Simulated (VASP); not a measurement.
These are PBE GGA, VASP's PBE PAW potentials (set 64) (plane waves; VASP 6.6.1) values and carry that method's errors.

VASP ran on this input.

File QPOINTS:
```
k-points along high-symmetry lines
13
Line-mode
Cartesian
  0.000000   0.000000   0.000000 ! GAMMA
  0.000000   0.182868   0.000000 ! X

  0.000000   0.182868   0.000000 ! X
  0.045717   0.182868   0.045717 ! U

  0.137151   0.137151   0.000000 ! K
  0.000000   0.000000   0.000000 ! GAMMA

  0.000000   0.000000   0.000000 ! GAMMA
  0.091434   0.091434   0.091434 ! L

  0.091434   0.091434   0.091434 ! L
  0.091434   0.182868   0.000000 ! W

  0.091434   0.182868   0.000000 ! W
  0.000000   0.182868   0.000000 ! X
```

POSCAR:
```
Si
1
    0.0000000000     8.2026213273     8.2026213273
    8.2026213273     0.0000000000     8.2026213273
    8.2026213273     8.2026213273     0.0000000000
Si
54
Direct
  0.0000000000   0.0000000000   0.0000000000
  0.0000000000   0.0000000000   0.3333333333
  0.0000000000   0.0000000000   0.6666666667
  0.0000000000   0.3333333333   0.0000000000
  0.0000000000   0.3333333333   0.3333333333
  0.0000000000   0.3333333333   0.6666666667
  0.0000000000   0.6666666667   0.0000000000
  0.0000000000   0.6666666667   0.3333333333
  0.0000000000   0.6666666667   0.6666666667
  0.3333333333   0.0000000000   0.0000000000
  0.3333333333   0.0000000000   0.3333333333
  0.3333333333   0.0000000000   0.6666666667
  0.3333333333   0.3333333333   0.0000000000
  0.3333333333   0.3333333333   0.3333333333
  0.3333333333   0.3333333333   0.6666666667
  0.3333333333   0.6666666667   0.0000000000
  0.3333333333   0.6666666667   0.3333333333
  0.3333333333   0.6666666667   0.6666666667
  0.6666666667   0.0000000000   0.0000000000
  0.6666666667   0.0000000000   0.3333333333
  0.6666666667   0.0000000000   0.6666666667
  0.6666666667   0.3333333333   0.0000000000
  0.6666666667   0.3333333333   0.3333333333
  0.6666666667   0.3333333333   0.6666666667
  0.6666666667   0.6666666667   0.0000000000
  0.6666666667   0.6666666667   0.3333333333
  0.6666666667   0.6666666667   0.6666666667
  0.0833333333   0.0833333333   0.0833333333
  0.0833333333   0.0833333333   0.4166666667
  0.0833333333   0.0833333333   0.7500000000
  0.0833333333   0.4166666667   0.0833333333
  0.0833333333   0.4166666667   0.4166666667
  0.0833333333   0.4166666667   0.7500000000
  0.0833333333   0.7500000000   0.0833333333
  0.0833333333   0.7500000000   0.4166666667
  0.0833333333   0.7500000000   0.7500000000
  0.4166666667   0.0833333333   0.0833333333
  0.4166666667   0.0833333333   0.4166666667
  0.4166666667   0.0833333333   0.7500000000
  0.4166666667   0.4166666667   0.0833333333
  0.4166666667   0.4166666667   0.4166666667
  0.4166666667   0.4166666667   0.7500000000
  0.4166666667   0.7500000000   0.0833333333
  0.4166666667   0.7500000000   0.4166666667
  0.4166666667   0.7500000000   0.7500000000
  0.7500000000   0.0833333333   0.0833333333
  0.7500000000   0.0833333333   0.4166666667
  0.7500000000   0.0833333333   0.7500000000
  0.7500000000   0.4166666667   0.0833333333
  0.7500000000   0.4166666667   0.4166666667
  0.7500000000   0.4166666667   0.7500000000
  0.7500000000   0.7500000000   0.0833333333
  0.7500000000   0.7500000000   0.4166666667
  0.7500000000   0.7500000000   0.7500000000
```

**INCAR**
```
ALGO = Normal
EDIFF = 1E-7
ENCUT = 400
GGA = PE
IBRION = 6
ISIF = 2
ISMEAR = 0
LASPH = .True.
LCHARG = .False.
LPHON_DISPERSION = .True.
LREAL = .False.
LWAVE = .False.
NELM = 100
NFREE = 2
NSW = 1
POTIM = 0.015
PREC = Accurate
SIGMA = 0.05
SYSTEM = Si
```

### KPOINTS
```
kpoints
0
Gamma
2 2 2
0 0 0
```

POTCAR, in this order: Si (PBE.64 set). Program: vasp_std.

Output of the run:

**OSZICAR**
```
       N       E                     dE             d eps       ncg     rms          rms(c)
DAV:   1     0.484505404192E+03    0.48451E+03   -0.70517E+04   816   0.106E+03
DAV:   2    -0.242996278298E+03   -0.72750E+03   -0.69556E+03   968   0.172E+02
DAV:   3    -0.295553411709E+03   -0.52557E+02   -0.51838E+02  1000   0.410E+01
DAV:   4    -0.296906092871E+03   -0.13527E+01   -0.13446E+01  1016   0.805E+00
DAV:   5    -0.296948826789E+03   -0.42734E-01   -0.42634E-01   992   0.132E+00    0.248E+01
DAV:   6    -0.293746427577E+03    0.32024E+01   -0.17987E+00   936   0.233E+00    0.152E+01
DAV:   7    -0.292272257523E+03    0.14742E+01   -0.39150E+00   912   0.355E+00    0.882E-01
DAV:   8    -0.292298599085E+03   -0.26342E-01   -0.20949E-01   936   0.924E-01    0.327E-01
DAV:   9    -0.292304385289E+03   -0.57862E-02   -0.95256E-03   976   0.221E-01    0.288E-01
DAV:  10    -0.292306270351E+03   -0.18851E-02   -0.47055E-03   904   0.144E-01    0.169E-01
DAV:  11    -0.292306324553E+03   -0.54202E-04   -0.19964E-04   960   0.306E-02    0.117E-02
DAV:  12    -0.292306340153E+03   -0.15600E-04   -0.18007E-05   968   0.951E-03    0.137E-02
DAV:  13    -0.292306333857E+03    0.62964E-05   -0.38759E-06   960   0.356E-03    0.192E-03
DAV:  14    -0.292306333826E+03    0.30419E-07   -0.65106E-08   624   0.560E-04
   1 F= -.29230633E+03 E0= -.29230633E+03  d E =-.409998E-13
 Found     1 degrees of freedom:
       N       E                     dE             d eps       ncg     rms          rms(c)
DAV:   1    -0.292304639257E+03    0.16946E-02   -0.53924E-02  1464   0.433E-01    0.112E-01
DAV:   2    -0.292304900616E+03   -0.26136E-03   -0.29801E-03  1664   0.107E-01    0.399E-02
DAV:   3    -0.292304878858E+03    0.21757E-04   -0.96687E-05  1600   0.219E-02    0.227E-02
DAV:   4    -0.292304876311E+03    0.25473E-05   -0.38849E-05  1600   0.116E-02    0.703E-03
DAV:   5    -0.292304876753E+03   -0.44227E-06   -0.52033E-06  1624   0.467E-03    0.497E-03
DAV:   6    -0.292304876827E+03   -0.73596E-07   -0.39488E-07  1504   0.134E-03
   2 F= -.29230488E+03 E0= -.29230488E+03  d E =-.511539E-13
       N       E                     dE             d eps       ncg     rms          rms(c)
DAV:   1    -0.292304180195E+03    0.69656E-03   -0.17588E-01  1408   0.724E-01    0.205E-01
DAV:   2    -0.292304954354E+03   -0.77416E-03   -0.94574E-03  1672   0.191E-01    0.779E-02
DAV:   3    -0.292304877238E+03    0.77116E-04   -0.37979E-04  1584   0.421E-02    0.409E-02
DAV:   4    -0.292304875537E+03    0.17010E-05   -0.12363E-04  1624   0.208E-02    0.147E-02
DAV:   5    -0.292304876750E+03   -0.12122E-05   -0.11701E-05  1648   0.737E-03    0.843E-03
DAV:   6    -0.292304876854E+03   -0.10384E-06   -0.13445E-06  1680   0.233E-03    0.377E-03
DAV:   7    -0.292304876791E+03    0.62202E-07   -0.22766E-07  1264   0.967E-04
   3 F= -.29230488E+03 E0= -.29230488E+03  d E =-.527846E-13
```

File OUTCAR:
```
------------------------ aborting loop because EDIFF is reached ----------------------------------------
  FORCE on cell =-STRESS in cart. coord.  units (eV):
  Direction    XX          YY          ZZ          XY          YZ          ZX
  --------------------------------------------------------------------------------------
  Total        0.4381805      0.4421049      0.4421049     -0.0000000     -0.1341704      0.0000000
  in kB        0.6360272      0.6417234      0.6417234     -0.0000000     -0.1947509      0.0000000
  external PRESSURE =       0.6398247 kB  Pullay stress =       0.0000000 kB
  volume of cell :     1103.79
      direct lattice vectors                 reciprocal lattice vectors
     0.000000000  8.202621327  8.202621327    -0.060956124  0.060956124  0.060956124
     8.202621327  0.000000000  8.202621327     0.060956124 -0.060956124  0.060956124
     8.202621327  8.202621327  0.000000000     0.060956124  0.060956124 -0.060956124
 POSITION                                       TOTAL-FORCE (eV/Angst)
 -----------------------------------------------------------------------------------
     -0.01500      0.00000      0.00000         0.194642      0.000000      0.000000
      2.73421      2.73421      0.00000        -0.002747     -0.003332     -0.001090
      5.46841      5.46841      0.00000        -0.002761     -0.003342      0.001121
      2.73421      0.00000      2.73421        -0.002747     -0.001090     -0.003332
      5.46841      2.73421      2.73421        -0.000503     -0.000651     -0.000651
      8.20262      5.46841      2.73421         0.007856      0.001133     -0.001133
      5.46841      0.00000      5.46841        -0.002761      0.001121     -0.003342
      8.20262      2.73421      5.46841         0.007856     -0.001133      0.001133
     10.93683      5.46841      5.46841        -0.000473     -0.000687     -0.000687
      0.00000      2.73421      2.73421         0.007827      0.001083      0.001083
      2.73421      5.46841      2.73421        -0.000470     -0.000681      0.000681
      5.46841      8.20262      2.73421        -0.002761     -0.001121      0.003342
      2.73421      2.73421      5.46841        -0.000470      0.000681     -0.000681
      5.46841      5.46841      5.46841        -0.000503      0.000651      0.000651
      8.20262      8.20262      5.46841        -0.000566     -0.000002     -0.000054
      5.46841      2.73421      8.20262        -0.002761      0.003342     -0.001121
      8.20262      5.46841      8.20262        -0.000566     -0.000054     -0.000002
     10.93683      8.20262      8.20262        -0.000410      0.000000      0.000000
      0.00000      5.46841      5.46841         0.007827     -0.001083     -0.001083
      2.73421      8.20262      5.46841        -0.002747      0.001090      0.003332
      5.46841     10.93683      5.46841        -0.000504     -0.000648      0.000648
      2.73421      5.46841      8.20262        -0.002747      0.003332      0.001090
      5.46841      8.20262      8.20262        -0.000520      0.000000      0.000000
      8.20262     10.93683      8.20262        -0.000566      0.000054      0.000002
      5.46841      5.46841     10.93683        -0.000504      0.000648     -0.000648
      8.20262      8.20262     10.93683        -0.000566      0.000002      0.000054
     10.93683     10.93683     10.93683        -0.000473      0.000687      0.000687
      1.36710      1.36710      1.36710        -0.048021     -0.030814     -0.030814
      4.10131      4.10131      1.36710        -0.000433     -0.000047     -0.000062
      6.83552      6.83552      1.36710        -0.048672     -0.032057      0.032057
      4.10131      1.36710      4.10131        -0.000433     -0.000062     -0.000047
      6.83552      4.10131      4.10131        -0.005011      0.000000      0.000000
      9.56972      6.83552      4.10131         0.000751      0.000965      0.000617
      6.83552      1.36710      6.83552        -0.048672      0.032057     -0.032057
      9.56972      4.10131      6.83552         0.000751      0.000617      0.000965
     12.30393      6.83552      6.83552         0.000032      0.000614      0.000614
      1.36710      4.10131      4.10131        -0.005073      0.000000      0.000000
      4.10131      6.83552      4.10131        -0.000433      0.000062      0.000047
      6.83552      9.56972      4.10131         0.000742      0.000972     -0.000628
      4.10131      4.10131      6.83552        -0.000433      0.000047      0.000062
      6.83552      6.83552      6.83552         0.000454      0.000086      0.000086
      9.56972      9.56972      6.83552         0.000426      0.000058     -0.000058
      6.83552      4.10131      9.56972         0.000742     -0.000628      0.000972
      9.56972      6.83552      9.56972         0.000426     -0.000058      0.000058
     12.30393      9.56972      9.56972         0.000032     -0.000614     -0.000614
      1.36710      6.83552      6.83552        -0.048021      0.030814      0.030814
      4.10131      9.56972      6.83552         0.000029      0.000633     -0.000633
      6.83552     12.30393      6.83552         0.000742      0.000628     -0.000972
      4.10131      6.83552      9.56972         0.000029     -0.000633      0.000633
      6.83552      9.56972      9.56972         0.000454     -0.000086     -0.000086
      9.56972     12.30393      9.56972         0.000751     -0.000617     -0.000965
      6.83552      6.83552     12.30393         0.000742     -0.000972      0.000628
      9.56972      9.56972     12.30393         0.000751     -0.000965     -0.000617
     12.30393     12.30393     12.30393         0.000469      0.000000      0.000000
 -----------------------------------------------------------------------------------
    total drift:                                0.000016      0.000000      0.000000
  FREE ENERGIE OF THE ION-ELECTRON SYSTEM (eV)
  ---------------------------------------------------
  free  energy   TOTEN  =      -292.3048767913 eV

  energy  without entropy=     -292.3048767913  energy(sigma->0) =     -292.30487679
```
(Selected blocks of OUTCAR.)

The cell is a supercell, built from Si (diamond).
